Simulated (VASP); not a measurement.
Wanted: the native input for a VASP 6.6.1 run.

```yaml
Task: single point
Functional: r2SCAN
Potentials_or_basis: VASP PAW PBE potentials, release 64 (Cr_pv, O, Fe)
Cutoff: 520 eV
k_mesh: 7 × 7 × 2
Occupations: fermi-dirac, width 0.1 eV
Spin: no spin polarisation
Dipole_correction: no
Further_INCAR_settings: ALGO = Normal; EDIFF = 1e-06; NBANDS = 42
```

Crystal: CrFeO2.

```
Cr O Fe
1.0
     1.36251    2.35993    0.00000
    -1.36251    2.35993    0.00000
     0.00000    0.00000   11.80484
Cr O Fe
2 4 2
Direct
  0.33333 0.33333 0.25000
  0.66667 0.66667 0.75000
  0.33333 0.33333 0.09406
  0.66667 0.66667 0.59406
  0.33333 0.33333 0.40594
  0.66667 0.66667 0.90594
  0.00000 0.00000 0.00000
  0.00000 0.00000 0.50000
```

The cell was built by a generator and needn't be a form met in nature.

One way to write it, as run:

POSCAR

```
CrFeO2
1.0
    1.3625051157      2.3599280859      0.0000000000
   -1.3625051157      2.3599280859      0.0000000000
    0.0000000000      0.0000000000     11.8048415009
Cr O Fe
2 4 2
Direct
    0.3333333333      0.3333333333      0.2500000000
    0.6666666667      0.6666666667      0.7500000000
    0.3333333333      0.3333333333      0.0940578914
    0.6666666667      0.6666666667      0.5940578914
    0.3333333333      0.3333333333      0.4059421086
    0.6666666667      0.6666666667      0.9059421086
    0.0000000000      0.0000000000      0.0000000000
    0.0000000000      0.0000000000      0.5000000000
```

INCAR.step1

```
SYSTEM = CrFeO2
PREC     = Accurate       ! precision mode
ENCUT    = 520            ! plane-wave cutoff, eV
ISMEAR   = -1             ! smearing method
SIGMA    = 0.1            ! smearing width, eV
LREAL    = .False.        ! projectors in reciprocal space
LASPH    = .True.         ! aspherical terms in the spheres
NELM     = 100            ! most SCF steps
NBANDS   = 42             ! bands
GGA      = PE             ! functional
ALGO     = Normal         ! electronic algorithm
EDIFF    = 1E-4           ! SCF threshold, eV
LWAVE    = .True.         ! write WAVECAR
LCHARG   = .False.        ! write CHGCAR
```

INCAR.step2

```
SYSTEM = CrFeO2
PREC     = Accurate       ! precision mode
ENCUT    = 520            ! plane-wave cutoff, eV
EDIFF    = 1E-6           ! SCF threshold, eV
ISMEAR   = -1             ! smearing method
SIGMA    = 0.1            ! smearing width, eV
LREAL    = .False.        ! projectors in reciprocal space
LASPH    = .True.         ! aspherical terms in the spheres
NELM     = 100            ! most SCF steps
ALGO     = Normal         ! electronic algorithm
ISIF     = 2              ! what is computed and relaxed
LWAVE    = .False.        ! write WAVECAR
LCHARG   = .False.        ! write CHGCAR
METAGGA  = R2SCAN         ! meta-GGA
LMIXTAU  = .True.       
NBANDS   = 42             ! bands
ISTART   = 1
```

KPOINTS

```
Automatic mesh
0
Gamma
  7 7 2
  0 0 0
```

Potentials or basis: VASP PAW PBE potentials, release 64 (Cr_pv, O, Fe).

Run with:

```bash
$ cat potpaw_PBE.64/Cr_pv/POTCAR potpaw_PBE.64/O/POTCAR potpaw_PBE.64/Fe/POTCAR > POTCAR
$ cp INCAR.step1 INCAR
$ mpirun -np 1 vasp_std > vasp.out
$ cp INCAR.step2 INCAR
$ mpirun -np 1 vasp_std > vasp.out
```

Results of the run:

* Pressure: 2.0 GPa
* Largest force: 0.167 eV/Å
* Band gap on the k mesh: none (metal or under the smearing width)

Caveat: the k mesh is coarse (spacing up to 0.38 Å⁻¹), so the values aren't converged; the PAW data sets were made with another functional, which shifts forces and pressure a little; the run has no spin polarisation; semilocal functionals often make such compounds metallic where correlation or magnetic order opens a gap, which also shifts bond lengths.

Wall time 4.3 min on 1 thread of Intel(R) Xeon(R) 6975P-C (Granite Rapids) (shared host), peak memory 0.21 GiB.
